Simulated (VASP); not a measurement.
Elastic constants (GPa) of a crystal from VASP with r2SCAN meta-GGA, VASP's PBE PAW potentials (set 64):

|  | xx | yy | zz | yz | xz | xy |
|---|---|---|---|---|---|---|
| xx | 201.4 | 88.2 | 88.2 | 0.0 | 0.0 | 0.0 |
| yy | 88.2 | 201.4 | 88.2 | 0.0 | 0.0 | 0.0 |
| zz | 88.2 | 88.2 | 201.4 | 0.0 | 0.0 | 0.0 |
| yz | 0.0 | 0.0 | 0.0 | 183.7 | 0.0 | 0.0 |
| xz | 0.0 | 0.0 | 0.0 | 0.0 | 183.7 | 0.0 |
| xy | 0.0 | 0.0 | 0.0 | 0.0 | 0.0 | 183.7 |

Finite-difference elastic constants of metals are sensitive to mesh and smearing; shear constants can be off by tens of GPa.

Problem. Work out the Voigt, Reuss and Hill moduli, Young's modulus and Poisson's ratio.

Solution. All eigenvalues are positive (smallest 113.2 GPa), so the crystal is elastically stable; this doesn't test its phonons or its energy against other phases. K_V = (C11+C22+C33+2(C12+C13+C23))/9 = (604.2 + 2×264.6)/9 = 125.9 GPa; G_V = (604.2 − 264.6 + 3×551.1)/15 = 132.9 GPa. From the compliances, K_R = 125.9 GPa and G_R = 96.8 GPa. Hill: K = 125.9 GPa, G = 114.8 GPa, E = 9KG/(3K+G) = 264.2 GPa, ν = (3K−2G)/(2(3K+G)) = 0.150. K/G = 1.10, below Pugh's 1.75; universal anisotropy A^U = 1.86.

Problem. With a density of 1.91 g/cm³, what are the mean sound speeds?

Solution. v_l = √((K+4G/3)/ρ) = 12.08 km/s and v_t = √(G/ρ) = 7.75 km/s. The crystal is Be (relaxed from the bcc structure, space group Im-3m), cubic.

The structure was generated: Be was put into the bcc type (Im-3m), which need not be its known phase. It was relaxed first.
